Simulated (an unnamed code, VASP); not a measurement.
## Cross-check of WS2 between VASP and the unnamed code

Aim: how closely do two programs agree when they are given the same cell, functional and k mesh? Of the first pair: The structure shown is the start of the unnamed-code relaxation below; VASP solves that cell, so the two are compared at the walk's first step.

Program: the unnamed code. Level of theory: plane waves, with VASP 6.6.1 beside it; PBE with D3(BJ). Results are calculated unless marked as measured.

## Step 1: The starting structure

The structure is hexagonal, space group P6_3/mmc (No. 194). The conventional cell has a = 3.300 Å, b = 3.300 Å, c = 12.400 Å, α = 90.00°, β = 90.00°, γ = 120.00°. Nearest to S lie 3 W at 2.47 Å. W has 6 S at 2.47 Å nearest. Farther neighbours and most contacts between anions are not listed.

## Step 2: unnamed code: relaxation, PBE with D3(BJ)

The unnamed code runs on its default PAW (the set named soft_2) files.

The two programs are compared at the cell with which this relaxation starts, whose forces are those of its first step.

File input.yaml:

```yaml
crystal:
  lattice:
    - [3.3, 0.0, 0.0]
    - [-1.65, 2.8578838325, 0.0]
    - [0.0, 0.0, 12.4]
  atoms:
    - { symbol: S, position: [0.3333333333, 0.6666666667, 0.0] }
    - { symbol: W, position: [0.0, 0.0, 0.1266129032] }
    - { symbol: S, position: [0.3333333333, 0.6666666667, 0.2532258065] }
    - { symbol: S, position: [0.0, 0.0, 0.5] }
    - { symbol: W, position: [0.3333333333, 0.6666666667, 0.6266129032] }
    - { symbol: S, position: [0.0, 0.0, 0.7532258065] }
kpoints:
  mp_grid: { grid: [8, 8, 2] }
scf:
  occupations: { method: fixed }
  max_iter: 120
hamiltonian:
  xc: pbe
  dispersion: d3bj
output: {}
relax:
  f_tol: 0.01
  max_steps: 40
  cell: { fix: [a, b, angles] }
```

Run with:

```
> dft run input.yaml --threads 4 --pin off --max-ram 10240MiB --backend cpu --events-out ev --progress --plain --runs-dir out
```

Numbers of over 12 decimals in the logs are rounded to 6 here.

Output:

```text
Engine: dft, x86_64-unknown-linux-gnu
Pseudopotentials: kind: paw
Pseudopotential: S, paw, valence charge 6, recommended cutoff 420 eV (normal), S.paw
Pseudopotential: W, paw, valence charge 14, recommended cutoff 420 eV (normal), W.paw
Functional definition: PBE
  parameter kappa = 0.804
  parameter beta = 0.066725
  exchange = pbe_x(kappa = kappa, mu = beta*pi^2/3)
  correlation = pbe_c(beta = beta)
Crystal: 6 atoms, lattice volume = 116.945 Å³
Basis set: ecut = 420 eV, 2333 PW (Γ), exchange–correlation on 48×48×180 points (8 copies of the dense FFT grid, shifted against one another)
Bands: 32, of which v1, the nominal top of the filled ones, is band 26 counted from 1 (25 counted from 0)
Symmetry: 24 space group operations
Space group: P63/mmc (ITA 194), of the structure as read, at distance tolerance 4.9e-5 Å
k-points: 20 of 128
Non-local potential: S, projectors of the file, l = 0: 2, l = 1: 2, l = 2: 2
Non-local potential: W, projectors of the file, l = 0: 3, l = 1: 2, l = 2: 2, l = 3: 1
PAW form: soft (Blöchl's): semilocal exchange-correlation on the pseudo side does not see the compensation charge
PAW one-centre angular grid: S, 110 points (default); XC on 64 Gauss nodes
PAW one-centre angular grid: W, 590 points (default); XC on 64 Gauss nodes
Initial density: superposition of atomic densities (neutral atoms: chi_scale 0, normalization atom), corrected by the library's trained network
Initial wavefunctions: pseudopotential atomic-orbital guess
Functional: x = pbe(κ = 0.804, μ = 0.219515), c = pbe(β = 0.066725)
SCF iter   1: F=—  HF=-24384.840572 eV  |F-HF|=—  |Δ(HF+E_count)|=         —  Δρ=4.52e-3  dr2=9.24e-3  ethr=1.77e-3  ⟨swp⟩=5.0  Hψ=2526  notcnv=0  defer=56
preconditioner: auto → Resta (q_TF=auto, 2.384 Å⁻¹)  ε∞=7.8  [insulator: Δε(μ)=0.957 eV  Ē_g=7.911 eV  n_scr=26 (ndim 8)  ℏωp=20.6 eV  f_vac=0.026  ε∞_Penn≈7.8]
SCF iter   2: F=—  HF=-24384.847091 eV  |F-HF|=—  |Δ(HF+E_count)|=   6.52e-3  Δρ=2.47e-3  dr2=1.83e-3  ethr=1.78e-5  ⟨swp⟩=2.2  Hψ=1116  notcnv=0  defer=78
SCF iter   3: F=—  HF=-24384.850880 eV  |F-HF|=—  |Δ(HF+E_count)|=   3.79e-3  Δρ=9.59e-4  dr2=3.70e-4  ethr=3.51e-6  ⟨swp⟩=2.0  Hψ=934  notcnv=0  defer=78
SCF iter   4: F=—  HF=-24384.851548 eV  |F-HF|=—  |Δ(HF+E_count)|=   6.68e-4  Δρ=6.24e-5  dr2=8.34e-6  ethr=7.11e-7  ⟨swp⟩=2.0  Hψ=990  notcnv=0  defer=78
SCF iter   5: F=—  HF=-24384.851591 eV  |F-HF|=—  |Δ(HF+E_count)|=   4.25e-5  Δρ=1.72e-5  dr2=5.60e-7  ethr=1.60e-8  ⟨swp⟩=2.0  Hψ=903  notcnv=0  defer=29
SCF iter   6: F=-24384.851591 eV  HF=-24384.851591 eV  |F-HF|=7.92e-8  |Δ(HF+E_count)|=   4.76e-7  Δρ=5.21e-6  dr2=6.76e-8  ethr=1.92e-10  ⟨swp⟩=5.0  Hψ=2359  notcnv=0
SCF 1 converged in 6 iterations: F = -24384.851591 eV  dr2 = 6.76e-8
  greatest PAW one-centre occupation: 1.000 electrons in one spin orbital (limit 2), on the W atom at site 4 (counted from 0), in its partial waves of l = 0
relax step   1: F+E_penalty+E_count = -24384.85159137 eV  Δ(F+E_penalty+E_count) = +0.000e0 eV  max|allowed force component| = 7.507e-1 eV/Å  Δτ_max = 0.0000 Å  P = -11.619 GPa  Ω = 116.945 Å³  fix = [a, b, alpha, beta, gamma]  reactions: a -13.659, b -13.659 GPa  (6 SCF iters, dr2 threshold 1.00e-7 eV, accepted)
[...]
relax step   3: F+E_penalty+E_count = -24384.93373683 eV  Δ(F+E_penalty+E_count) = -4.115e-2 eV  max|allowed force component| = 3.540e-2 eV/Å  Δτ_max = 0.0459 Å  P = -7.920 GPa  Ω = 112.145 Å³  energy of the carried Pulay correction = +6.875e-4 eV  fix = [a, b, alpha, beta, gamma]  reactions: a -11.950, b -11.950 GPa  (6 SCF iters, dr2 threshold 6.00e-7 eV, accepted)
[...]
relax step   4: F+E_penalty+E_count = -24384.93412295 eV  Δ(F+E_penalty+E_count) = -3.861e-4 eV  max|allowed force component| = 1.686e-2 eV/Å  Δτ_max = 0.0177 Å  P = -8.044 GPa  Ω = 113.470 Å³  energy of the carried Pulay correction = +4.948e-4 eV  fix = [a, b, alpha, beta, gamma]  reactions: a -11.863, b -11.863 GPa  (6 SCF iters, dr2 threshold 7.83e-8 eV, accepted)
[...]
relax step   5: F+E_penalty+E_count = -24384.93471128 eV  Δ(F+E_penalty+E_count) = -5.883e-4 eV  max|allowed force component| = 6.658e-4 eV/Å  Δτ_max = 0.0057 Å  P = -7.892 GPa  Ω = 112.944 Å³  energy of the carried Pulay correction = +5.711e-4 eV  fix = [a, b, alpha, beta, gamma]  reactions: a -11.832, b -11.832 GPa  (5 SCF iters, dr2 threshold 4.11e-7 eV, accepted)
[...]
relax step   6: F+E_penalty+E_count = -24384.93414757 eV  Δ(F+E_penalty+E_count) = +5.637e-4 eV  max|allowed force component| = 7.830e-4 eV/Å  Δτ_max = 0.0000 Å  P = -7.892 GPa  Ω = 112.944 Å³  fix = [a, b, alpha, beta, gamma]  reactions: a -11.831, b -11.831 GPa  stress off target by 1.42e-2 GPa on what of the cell is left free  SCF on the basis re-selected at this cell (its energy is not comparable with the rows above)  (6 SCF iters)
basis re-selected at this cell: Δ(F+E_penalty+E_count) = +5.637e-4 eV, ΔP = -0.000 GPa vs the last step (what re-selecting the basis moved, of the pressure what is left beyond the Pulay correction that the steps carried, after the strain that the cell walked since its last selection, with what the two solves' SCF thresholds leave and, on support functions, any second-order correction that the steps lacked; it is no measure of the basis error at this ecutwfc). The dense FFT grid was sized anew with the basis: this SCF ran on 24×24×81 points, the steps before it on 24×24×90, so part of this shift can come from that change (see relax.cell in the input reference). [rest of the remark cut]
SCF converged after 6 iterations
Free energy (F): -24384.934148 eV
Harris-Foulkes:  -24384.934148 eV  (|F-HF|=3.64e-12)
Internal energy: -24384.934148 eV  (E = F + TS)
E sigma→0 (E₀):  -24384.934148 eV
Fermi energy:    11.100497 eV
--- Per-component energies (eV) ---
  E_band       = -417.465635
  E_kinetic    = 1324.507731
  E_local      = -3401.070635  (includes V_loc(G=0)·N_el)
  E_nonlocal   = 114.629363
  E_hartree    = 1320.114540
  E_xc         = -921.211170
  E_vxc        = -825.978603  (∫ρ·V_xc dr)
  E_paw        = -19525.857350  (= ΣΔE_a)
  E_vpaw       = -269.782376  (= ΣTr[D̂ρ^β])
  E_aug_tail   = -0.000117  (compensation charges beyond the density's cutoff)
  E_ewald      = -3293.635923
  E_disp       = -2.410587  (pairwise vdW)
  E_smearing   = -0.000000  (= −TS)
  E_closure    = 0.000000  (closes the sum)
  Σ components = -24384.934148   (vs F -24384.934148, Δ=0.00e0)
--- Forces (eV/Å), atoms counted from 1 ---
  atom   1  S      0.00000000    -0.00000000    -0.00078304
  atom   2  W      0.00000000     0.00000000     0.00000000
  atom   3  S      0.00000000    -0.00000000     0.00078304
  atom   4  S      0.00000000     0.00000000    -0.00078304
  atom   5  W      0.00000000    -0.00000000     0.00000000
  atom   6  S     -0.00000000     0.00000000     0.00078304
  max |Σ_I F_I| component: 5.78e-19 eV/Å
--- Stress (GPa, compression-positive) ---
      -11.830652       0.000000       0.000000
        0.000000     -11.830652       0.000000
        0.000000       0.000000      -0.014235
  P = ⅓ Tr σ = -7.8918 GPa (-78.918 kbar)
--- Relaxed structure (5 steps of the walk, 5 accepted, 1 SCFs on fresh bases) ---
  F+E_penalty+E_count = -24384.93414757 eV   max|allowed force component| = 7.830e-4 eV/Å   (the final SCF, on the basis selected at the relaxed cell)
  cell:  # Å, volume = 112.9440 Å³
    - [3.300000, 0, 0.0]
    - [-1.650000, 2.857884, 0.0]
    - [0.0, 0.0, 11.975808]
  atoms:
    - { symbol: S, position: [0.333333, 0.666667, -0.000774382] }
    - { symbol: W, position: [9.251858539620026e-18, -5.0885221963063406e-17, 0.126613] }
    - { symbol: S, position: [0.333333, 0.666667, 0.254000] }
    - { symbol: S, position: [9.251858539620039e-18, -5.0885221963063406e-17, 0.499226] }
    - { symbol: W, position: [0.333333, 0.666667, 0.626613] }
    - { symbol: S, position: [9.251858539620039e-18, -5.0885221963063406e-17, 0.754000] }
```

The job ended after 2.1 s (4 threads of AMD EPYC 9R45 (Zen 5), shared host; peak memory 0.52 GiB).

## Step 3: VASP: single point, PBE with D3(BJ), start cell, pair 1

The same cell, functional and mesh now go to VASP, with its own data sets.

Lines of VASP's logs that name or quote its potential files are left out.

File INCAR:

```
SYSTEM = WS2
PREC = Accurate
ENCUT = 520
EDIFF = 1E-06
NELM = 120
ISMEAR = 0
SIGMA = 0.01
LREAL = .FALSE.
ALGO = Normal
GGA = PE
IVDW = 12
NBANDS = 24
LASPH = .TRUE.
LORBIT = 11
LWAVE = .FALSE.
LCHARG = .FALSE.
ISIF = 2
GGA_COMPAT = .FALSE.
EFERMI = MIDGAP
KPAR = 2
```

File POSCAR:

```
WS2
1.0
    3.3000000000      0.0000000000      0.0000000000
   -1.6500000000      2.8578840000      0.0000000000
    0.0000000000      0.0000000000     12.4000000000
S W
4 2
Direct
    0.3333333333      0.6666666667      0.0000000000
    0.3333333333      0.6666666667      0.2532258065
    0.0000000000      0.0000000000      0.5000000000
    0.0000000000      0.0000000000      0.7532258065
    0.0000000000      0.0000000000      0.1266129032
    0.3333333333      0.6666666667      0.6266129032
```

File KPOINTS:

```
Automatic mesh
0
Gamma
8 8 2
0 0 0
```

Potentials, in the order of the species: S and W (PBE family, release 64).

Run with:

```
> mpirun -np 2 vasp_std
```

Output:

```text
[banner, memory and clock lines left out]
running    2 mpi-ranks, on    1 nodes
 distrk:  each k-point on    1 cores,    2 groups
 distr:  one band on    1 cores,    1 groups

 POSCAR found type information on POSCAR S W
 POSCAR found :  2 types and       6 ions
 LDA part: xc-table for (Slater+PW92), standard interpolation
 POSCAR, INCAR and KPOINTS ok, starting setup
 FFT: planning ... GRIDC
 FFT: planning ... GRID_SOFT
 FFT: planning ... GRID
 WAVECAR not read
 entering main loop
       N       E                     dE             d eps       ncg     rms          rms(c)
DAV:   1     0.178531672078E+03    0.17853E+03   -0.15998E+04   960   0.131E+03
DAV:   2    -0.342044852384E+02   -0.21274E+03   -0.20571E+03  1264   0.275E+02
DAV:   3    -0.500671565310E+02   -0.15863E+02   -0.15744E+02  1320   0.724E+01
DAV:   4    -0.504152605210E+02   -0.34810E+00   -0.34692E+00  1328   0.117E+01
DAV:   5    -0.504248318643E+02   -0.95713E-02   -0.95661E-02  1304   0.176E+00    0.335E+01
DAV:   6    -0.475487899556E+02    0.28760E+01   -0.16506E+01  1384   0.189E+01    0.154E+01
DAV:   7    -0.472211366687E+02    0.32765E+00   -0.41709E+00  1312   0.116E+01    0.870E+00
DAV:   8    -0.470770949903E+02    0.14404E+00   -0.47914E-01  1376   0.420E+00    0.120E+00
DAV:   9    -0.470723224677E+02    0.47725E-02   -0.65858E-02  1320   0.133E+00    0.469E-01
DAV:  10    -0.470716433946E+02    0.67907E-03   -0.10304E-02  1352   0.594E-01    0.365E-01
DAV:  11    -0.470717101319E+02   -0.66737E-04   -0.20895E-03  1336   0.260E-01    0.113E-01
DAV:  12    -0.470717207376E+02   -0.10606E-04   -0.54374E-04  1344   0.144E-01    0.387E-02
DAV:  13    -0.470717272808E+02   -0.65432E-05   -0.41227E-05  1288   0.372E-02    0.164E-02
DAV:  14    -0.470717276057E+02   -0.32489E-06   -0.27535E-06  1152   0.101E-02
   1 F= -.49393522E+02 E0= -.49393522E+02  d E =0.000000E+00
```

Parts of OUTCAR (step 3):

```text
ion  position               nearest neighbor table
   1  0.333  0.667  0.000-   5 2.47   5 2.47   5 2.47
   2  0.333  0.667  0.253-   5 2.47   5 2.47   5 2.47
   3  0.000  0.000  0.500-   6 2.47   6 2.47   6 2.47
   4  0.000  0.000  0.753-   6 2.47   6 2.47   6 2.47
   5  0.000  0.000  0.127-   1 2.47   1 2.47   2 2.47   2 2.47   1 2.47   2 2.47
   6  0.333  0.667  0.627-   3 2.47   3 2.47   4 2.47   4 2.47   3 2.47   4 2.47

  LATTYP: Found a hexagonal cell.
 ALAT       =     3.3000000000
 C/A-ratio  =     3.7575757576

 Subroutine GETGRP returns: Found 24 space group operations
 (whereof  6 operations were pure point group operations)

The static configuration has the point symmetry C_3v.
 The point group associated with its full space group is D_6h.

 Found     20 irreducible k-points:

   k-points           NKPTS =     20   k-points in BZ     NKDIM =     20   number of bands    NBANDS=     24

   dimension x,y,z NGX =    28 NGY =   28 NGZ =   96
   dimension x,y,z NGXF=    56 NGYF=   56 NGZF=  192

   ENCUT  =  520.0 eV  38.22 Ry    6.18 a.u.   6.14  6.14 23.06*2*pi/ulx,y,z

   NELECT =      36.0000    total number of electrons

 k-points in reciprocal lattice and weights: Automatic mesh
   0.00000000  0.00000000  0.00000000       0.008
   0.12500000  0.00000000  0.00000000       0.047
   0.25000000  0.00000000  0.00000000       0.047
   0.37500000  0.00000000  0.00000000       0.047
   0.50000000  0.00000000  0.00000000       0.023
   0.12500000  0.12500000  0.00000000       0.047
   0.25000000  0.12500000  0.00000000       0.094
   0.37500000  0.12500000  0.00000000       0.094
   0.25000000  0.25000000  0.00000000       0.047
[...]
0.25000000  0.25000000  0.50000000       0.047
   0.37500000  0.25000000  0.50000000       0.047

 average (electrostatic) potential at core
       1 -86.6782       2 -86.6782       3 -86.6782       4 -86.6782       5 -41.2164
       6 -41.2164

 E-fermi :   5.9427

 k-point     1 :       0.0000    0.0000    0.0000
  band No.  band energies     occupation
    ...
     14       3.0717      2.00000
     15       3.0717      2.00000
     16       4.1589      2.00000
     17       4.6050      2.00000
     18       5.4525      2.00000
     19       7.3428      0.00000
     20       7.3444      0.00000
     21       7.3553      0.00000
     22       7.3560      0.00000
     23       7.4165      0.00000
    ...

 k-point     2 :       0.1250    0.0000    0.0000
  band No.  band energies     occupation
    ...
     14       2.7557      2.00000
     15       3.1708      2.00000
     16       4.1554      2.00000
     17       4.5393      2.00000
     18       4.9492      2.00000
     19       7.0817      0.00000
     20       7.1956      0.00000
     21       7.2200      0.00000
     22       7.3791      0.00000
     23       7.4284      0.00000
    ...

 k-point     3 :       0.2500    0.0000    0.0000
  band No.  band energies     occupation
    ...
     14       2.6729      2.00000
     15       2.9654      2.00000
     16       3.6704      2.00000
     17       3.9829      2.00000
     18       4.1294      2.00000
     19       6.7615      0.00000
     20       6.9434      0.00000
     21       7.1464      0.00000
     22       7.4482      0.00000
     23       7.5353      0.00000
    ...

 Edisp (eV)   -2.32179

  Total     -10.53027   -10.53027    -6.07281     0.00000    -0.00000    -0.00000
  in kB    -144.26796  -144.26797   -83.19939     0.00000    -0.00000    -0.00000
  external pressure =     -123.91 kB  Pullay stress =        0.00 kB

  energy-cutoff  :      520.00
  volume of cell :      116.94
      direct lattice vectors                 reciprocal lattice vectors
     3.300000000  0.000000000  0.000000000     0.303030303  0.174954617  0.000000000
    -1.650000000  2.857884000  0.000000000     0.000000000  0.349909234  0.000000000
     0.000000000  0.000000000 12.400000000     0.000000000  0.000000000  0.080645161

 POSITION                                       TOTAL-FORCE (eV/Angst)
 -----------------------------------------------------------------------------------
     -0.00000      1.90526      0.00000         0.000000      0.000000      0.832018
     -0.00000      1.90526      3.14000        -0.000000      0.000000     -0.832018
      0.00000      0.00000      6.20000         0.000000      0.000000      0.832018
      0.00000      0.00000      9.34000        -0.000000     -0.000000     -0.832018
      0.00000      0.00000      1.57000        -0.000000      0.000000     -0.000000
     -0.00000      1.90526      7.77000         0.000000     -0.000000     -0.000000
 -----------------------------------------------------------------------------------
    total drift:                                0.000000     -0.000000     -0.000002

  FREE ENERGIE OF THE ION-ELECTRON SYSTEM (eV)
  ---------------------------------------------------
  free  energy   TOTEN  =       -49.3935216270 eV

  energy  without entropy=      -49.3935216270  energy(sigma->0) =      -49.39352163

 total charge
# of ion       s       p       d       tot
------------------------------------------
    1        1.359   2.323   0.000   3.682
    2        1.359   2.323   0.000   3.682
    3        1.359   2.323   0.000   3.682
    4        1.359   2.323   0.000   3.682
    5        0.529   0.618   4.062   5.208
    6        0.529   0.618   4.062   5.208
--------------------------------------------------
tot          6.494  10.527   8.124  25.144

[... 3 further parts left out ...]
```

This run has no spin polarisation, so a moment on W, if there is one, isn't seen.

[end of part 1 of 2]

[Lines on the potential files, build, host, timing and source positions are cut from VASP's logs without a mark.]

[Logs are printed without paths, hosts, clocks, repeated set-up lines and the standing remarks that a program may print on its own settings, such as how far it seeks lower states.]

[Hosts, paths, dates, database ids (printed as entryN), source tags and the programs' standing remarks are cut or masked in the printed files.]

[VASP runs that did not converge can be left out without a line of their own.]
